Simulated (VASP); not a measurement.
Consider the following.

```
CELL_PARAMETERS angstrom
      1.75021    -3.15777     0.00000
      1.75021     3.15777     0.00000
      0.00000     0.00000     5.27670
ATOMIC_POSITIONS crystal
  Mn 0.00000 0.00000 0.50000
  Mn 0.00000 0.00000 0.00000
  As 0.33333 0.66667 0.25000
  As 0.66667 0.33333 0.75000
```
Starting moments (μB, in the order of the record's atoms Mn Mn As As): 2.9 2.9 -0.1 -0.1.

All values below come from PBE GGA, VASP's PBE PAW potentials (set 64) (plane waves; VASP). Settings: 480 eV cut-off, 10×10×6 Γ-centred mesh, first-order Methfessel-Paxton smearing of 0.10 eV, potentials Mn_pv As.

Problem. Give the force on each atom (eV/Å).

Solution. 
```json
[
 {"atom": "Mn1", "Fx": "0.000", "Fy": "0.000", "Fz": "0.000"},
 {"atom": "Mn2", "Fx": "0.000", "Fy": "0.000", "Fz": "0.000"},
 {"atom": "As3", "Fx": "0.000", "Fy": "0.367", "Fz": "0.000"},
 {"atom": "As4", "Fx": "0.000", "Fy": "-0.367", "Fz": "0.000"}
]
```

Problem. Give the stress tensor in GPa (positive for a compressed cell).

Solution. 
```
11.26   0.00   0.00
 0.00   5.18   0.00
 0.00   0.00   9.79
```
The pressure is its mean diagonal, 8.74 GPa.

The compound is MnAs in the NiAs type structure. This cell was strained or had an atom moved on purpose.
